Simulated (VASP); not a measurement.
OSZICAR of a VASP run on Zr$_{32}$O$_{63}$:

**OSZICAR**
```
       N       E                     dE             d eps       ncg     rms          rms(c)
DAV:   1    -0.111129195670E+04   -0.11113E+04   -0.29171E+01  1952   0.978E+00    0.147E+01
DAV:   2    -0.111101539219E+04    0.27656E+00   -0.17514E+00  1912   0.282E+00    0.981E+00
DAV:   3    -0.111078290685E+04    0.23249E+00   -0.82122E-01  2112   0.160E+00    0.484E+00
DAV:   4    -0.111077255477E+04    0.10352E-01   -0.12578E-01  2336   0.525E-01    0.246E+00
DAV:   5    -0.111075995292E+04    0.12602E-01   -0.31006E-02  2072   0.271E-01    0.121E+00
DAV:   6    -0.111075817804E+04    0.17749E-02   -0.59406E-03  2040   0.116E-01    0.643E-01
DAV:   7    -0.111075750815E+04    0.66989E-03   -0.90968E-04  2472   0.543E-02    0.357E-01
DAV:   8    -0.111075737147E+04    0.13668E-03   -0.35099E-04  2136   0.330E-02    0.194E-01
DAV:   9    -0.111075735467E+04    0.16801E-04   -0.65737E-05  1800   0.155E-02    0.108E-01
DAV:  10    -0.111075735988E+04   -0.52074E-05   -0.25349E-05  1240   0.111E-02
   1 F= -.11107574E+04 E0= -.11107574E+04  d E =-.485214E-20  mag=     1.0000
```

Problem. Which electronic solver shows in the log?

Solution. It is blocked Davidson (ALGO = Normal, or the opening steps of other solvers). The INCAR had ALGO = Normal.

Problem. How was spin treated?

Solution. Collinear spin (ISPIN = 2): the summary line carries one mag value, 1.00 μB in the cell.

Problem. Can the final energy be trusted as converged?

Solution. Self-consistency was reached. It stopped with EDIFF = 1E-5, NELM = 50 (HSE06 screened hybrid, plane waves, VASP's PBE PAW potentials (set 64)).  The cell is charged, with a uniform compensating background. The supercell is sampled at Γ alone, which is coarse: total energies, pressure and levels can be off, energies of defects by several tenths of an eV. The run has a spin-polarised start.

The cell is a supercell with a defect, an oxygen vacancy of charge +1 in monoclinic ZrO$_2$ (P2$_1$/c, baddeleyite). The cell's shape comes from a PBE relaxation. The total moment is imposed (NUPDOWN), so this need not be the lowest spin state.
